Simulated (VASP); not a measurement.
# GaBAs2 (R3m) in VASP: relaxation of cell and atoms with PBE

Aim: the relaxation of cell and atoms of GaBAs2 with PBE.

All numbers are computed with VASP 6.6.1; they aren't measurements. Logs are shortened: lines on timing, memory, paths and dates and some standing lists are left out, and cuts for length are marked.

**1. The structure**

It takes space group R3m (No. 160, trigonal). The conventional cell has a = 3.722 Å, b = 3.722 Å, c = 18.234 Å, α = 90.00°, β = 90.00°, γ = 120.00°. Ga (site symmetry 3m) is surrounded by 4 As at 2.28 Å. Around B (site symmetry 3m) lie 4 As at 2.28 Å. As (site symmetry 3m) is surrounded by 1 B at 2.28 Å and 3 Ga at 2.28 Å. As (site symmetry 3m) is surrounded by 1 Ga at 2.28 Å and 3 B at 2.28 Å.

The cell comes from a database or a generator and needn't be the stable form of this composition.

**2. Relaxation of cell and atoms, PBE**

The input, INCAR:

```
  PREC = Accurate
  ENCUT = 600
  EDIFF = 1E-7
  ISMEAR = 0
  SIGMA = 0.02
  LREAL = False
  LASPH = True
  NELM = 60
  ALGO = Fast
  ISIF = 3
  LWAVE = False
  LCHARG = False
  GGA = PE
  IBRION = 2
  NSW = 40
  EDIFFG = -0.01
```

The input, KPOINTS:

```
regular mesh
0
Gamma
  8 8 8
```

The input, POSCAR:

```
GaBAs2
1.0
    0.0000000000      2.6317955300     -2.6317955300
   -2.6317955300      2.6317955300      0.0000000000
    2.6317955300      5.2635910500      2.6317955300
Ga B As
1 1 2
Direct
    0.0000000000      0.0000000000      0.0000000000
    0.5000000000      0.5000000000      0.5000000000
    0.6250000000      0.6250000000      0.1250000000
    0.1250000000      0.1250000000      0.6250000000
```

Potentials or basis: VASP PAW PBE potentials, release 64 (Ga_d, B, As).

The run is started by

```sh
$ cat potpaw_PBE.64/Ga_d/POTCAR potpaw_PBE.64/B/POTCAR potpaw_PBE.64/As/POTCAR > POTCAR
$ mpirun -np 1 vasp_std > vasp.out
```

OUTCAR:

```text
PREC = Accurate
   ENCUT = 600
   EDIFF = 1E-7
   ISMEAR = 0
   LREAL = False
   LASPH = True
   NELM = 60
   ISIF = 3
   GGA = PE
   IBRION = 2
   NSW = 40
   EDIFFG = -0.01

 ion  position               nearest neighbor table
   1  0.000  0.000  0.000-   4 2.28   3 2.28   3 2.28   3 2.28
   2  0.500  0.500  0.500-   3 2.28   4 2.28   4 2.28   4 2.28
   3  0.625  0.625  0.125-   2 2.28   1 2.28   1 2.28   1 2.28
   4  0.125  0.125  0.625-   1 2.28   2 2.28   2 2.28   2 2.28

  LATTYP: Found a trigonal (rhomboedric) cell.
 ALAT       =     6.4465561518
 COS(alpha) =     0.8333333331

  Lattice vectors:

 A1 = (   2.6317955300,   2.6317955200,   5.2635910600)
 A2 = (   5.2635910600,   2.6317955200,   2.6317955300)
 A3 = (   2.6317955300,   5.2635910500,   2.6317955300)

Analysis of symmetry for initial positions (statically):
=====================================================================
 Subroutine PRICEL returns:
 Original cell was already a primitive cell.

 Routine SETGRP: Setting up the symmetry group for a
 trigonal (rhombohedral) supercell.

 Subroutine GETGRP returns: Found  6 space group operations
 (whereof  6 operations were pure point group operations)
 out of a pool of 12 trial point group operations.

The static configuration has the point symmetry C_3v.

Analysis of symmetry for dynamics (positions and initial velocities):
=====================================================================
 Subroutine PRICEL returns:
 Original cell was already a primitive cell.

 Routine SETGRP: Setting up the symmetry group for a
 trigonal (rhombohedral) supercell.

 Subroutine GETGRP returns: Found  6 space group operations
 (whereof  6 operations were pure point group operations)
 out of a pool of 12 trial point group operations.

The dynamic configuration has the point symmetry C_3v.

 Subroutine INISYM returns: Found  6 space group operations
 (whereof  6 operations are pure point group operations),
 and found     1 'primitive' translations

----------------------------------------------------------------------------------------

                                     Primitive cell

  volume of cell :      72.9149

  direct lattice vectors                    reciprocal lattice vectors
     0.000000000  2.631795530 -2.631795530     0.094992182  0.094992182 -0.284976546
    -2.631795530  2.631795530  0.000000000    -0.284976546  0.094992182  0.094992182
     2.631795530  5.263591050  2.631795530     0.094992182  0.094992182  0.094992182

[... 109 lines left out ...]
  Fermi-wavevector in a.u.,A,eV,Ry     =   1.160897  2.193778 18.336334  1.347683
  Thomas-Fermi vector in A             =   2.297475
   LORBIT       =      0    0 simple, 1 ext, 2 COOP (PROOUT), +10 PAW based schemes
   GGA     = PE    functional components
   LHFCALC =     F    Hartree Fock is set to
   AEXX    =    0.0000 exact exchange contribution
   IVDW    =     0    specifies the selected vdW correction
   LEPSILON=     F    determine dielectric tensor
   LRPA    =     F    only Hartree local field effects (RPA)
 conjugate gradient relaxation of ions
 non-spin polarized calculation
 RMM-DIIS sequential band-by-band and
 Gauss-broadening in eV      SIGMA  =   0.02
  energy-cutoff  :      600.00
  volume of cell :       72.91
 maximum number of plane-waves:      2459
 NGX is ok and might be reduce to    30
   NGX = 15   NGY = 15   NGZ = 25

--------------------------------------- Ionic step        1  -------------------------------------------

 number of electron      26.0000007 magnetization

 Free energy of the ion-electron system (eV)
  ---------------------------------------------------
  ext. energy  EPLUGINS =         0.00000000
  ---------------------------------------------------
  free energy    TOTEN  =       -18.18196184 eV

  energy without entropy =      -18.18196184  energy(sigma->0) =      -18.18196184

------------------------ aborting loop because EDIFF is reached ----------------------------------------

  FORCE on cell =-STRESS in cart. coord.  units (eV):
  Direction    XX          YY          ZZ          XY          YZ          ZX
  --------------------------------------------------------------------------------------
  -------------------------------------------------------------------------------------
  Total        2.2580577      2.2580577      2.2580577     -0.0273207     -0.0273207     -0.0273207
  in kB       49.6168496     49.6168496     49.6168496     -0.6003246     -0.6003246     -0.6003246
  external PRESSURE =      49.6168496 kB  Pullay stress =       0.0000000 kB
[... 63 lines left out ...]
--------------------------------------- Ionic step        3  -------------------------------------------

 number of electron      25.9999998 magnetization

 E-fermi :   4.3388     XC(G=0):  -9.6538

 val. band max:        4.2859588136   @ k =   0.0000   0.0000   0.0000
 cond. band min:       4.3890305494   @ k =   0.0000   0.0000   0.0000
 fundamental gap:      0.1030717359
 Fermi energy:         4.3387554067

 k-point     1 :       0.0000    0.0000    0.0000
  band No.  band energies     occupation
      1     -10.6980      2.00000
      2     -10.6638      2.00000
      3     -10.6638      2.00000
      4     -10.5761      2.00000
      5     -10.5761      2.00000
      6      -9.1968      2.00000
[... 502 lines left out ...]
  FREE ENERGIE OF THE ION-ELECTRON SYSTEM (eV)
  ---------------------------------------------------
  free  energy   TOTEN  =       -18.6950093278 eV

  energy  without entropy=      -18.6950092467  energy(sigma->0) =      -18.69500929

[... ionic steps 4 to 8 ...]

--------------------------------------- Ionic step        9  -------------------------------------------

 number of electron      26.0000005 magnetization

------------------------ aborting loop because EDIFF is reached ----------------------------------------
[... 71 lines left out ...]
--------------------------------------- Ionic step       11  -------------------------------------------

 number of electron      26.0000005 magnetization

 Free energy of the ion-electron system (eV)
  ---------------------------------------------------
  ext. energy  EPLUGINS =         0.00000000
  ---------------------------------------------------
  free energy    TOTEN  =       -18.78879009 eV

  energy without entropy =      -18.78879009  energy(sigma->0) =      -18.78879009

 E-fermi :   5.1676     XC(G=0):  -9.8839

 val. band max:        5.0596363376   @ k =   0.0000   0.0000   0.0000
 cond. band min:       5.2505790476   @ k =   0.0000   0.0000   0.0000
 fundamental gap:      0.1909427100
 Fermi energy:         5.1675616329

 k-point     1 :       0.0000    0.0000    0.0000
  band No.  band energies     occupation
      1     -10.2354      2.00000
      2     -10.1977      2.00000
      3     -10.1977      2.00000
      4     -10.1078      2.00000
      5     -10.1078      2.00000
      6      -9.1168      2.00000
[... 502 lines left out ...]
  FREE ENERGIE OF THE ION-ELECTRON SYSTEM (eV)
  ---------------------------------------------------
  free  energy   TOTEN  =       -18.7887900917 eV

  energy  without entropy=      -18.7887900917  energy(sigma->0) =      -18.78879009

 reached required accuracy - stopping structural energy minimisation
```

Wall time 13 min (1 thread of Intel Xeon Platinum 8488C (Sapphire Rapids), shared host); peak memory 0.3 GiB.

Results:

| Item | Value |
| --- | --- |
| Free energy | -18.7888 eV |
| Relaxed volume | 18.67 Å³/atom |
| Relaxed cell | a = 3.729 Å, b = 3.729 Å, c = 6.563 Å, α = 73.50°, β = 73.50°, γ = 60.00° |
| Space group after relaxing (to 0.05 Å) | R3m (No. 160) |
| Energy gained by relaxing | 151.7 meV/atom |
| Ionic steps | 11 |
| Pressure after relaxing | 0.0 GPa |
| Largest force after relaxing | 0.009 eV/Å |
| Band gap on the k mesh | 0.19 eV, direct |

Forces on the atoms (eV/Å):
```
Ga   0.001  0.001  0.001
B    0.004  0.004  0.004
As   0.000  0.000  0.000
As  -0.005 -0.005 -0.005
```

The path:
| step | energy change (eV) | largest force (eV/Å) | pressure (GPa) | volume (Å³) |
| --- | --- | --- | --- | --- |
| 1 | 0.0000 | 3.2297 | 4.96 | 72.91 |
| 2 | -0.5113 | 0.8089 | -4.06 | 79.04 |
| 3 | -0.5130 | 0.9450 | -3.71 | 78.65 |
| 4 | -0.5917 | 0.3260 | 0.38 | 74.64 |
| 5 | -0.5952 | 0.1805 | -0.42 | 75.28 |
| 6 | -0.6050 | 0.1727 | 0.17 | 74.61 |
| 7 | -0.6052 | 0.1762 | 0.27 | 74.49 |
| 8 | -0.6068 | 0.0430 | -0.03 | 74.70 |
| 9 | -0.6068 | 0.0317 | 0.01 | 74.68 |
| 10 | -0.6068 | 0.0347 | -0.02 | 74.68 |
| 11 | -0.6068 | 0.0090 | -0.02 | 74.67 |

Final structure:
```
Ga B As
1.0
     0.00000    2.63694   -2.63694
    -2.63694    2.63694    0.00000
     2.70064    5.33758    2.70064
Ga B As
1 1 2
Direct
  0.00080 0.00080 0.99760
  0.50188 0.50188 0.49436
  0.61378 0.61378 0.15866
  0.13354 0.13354 0.59938
```
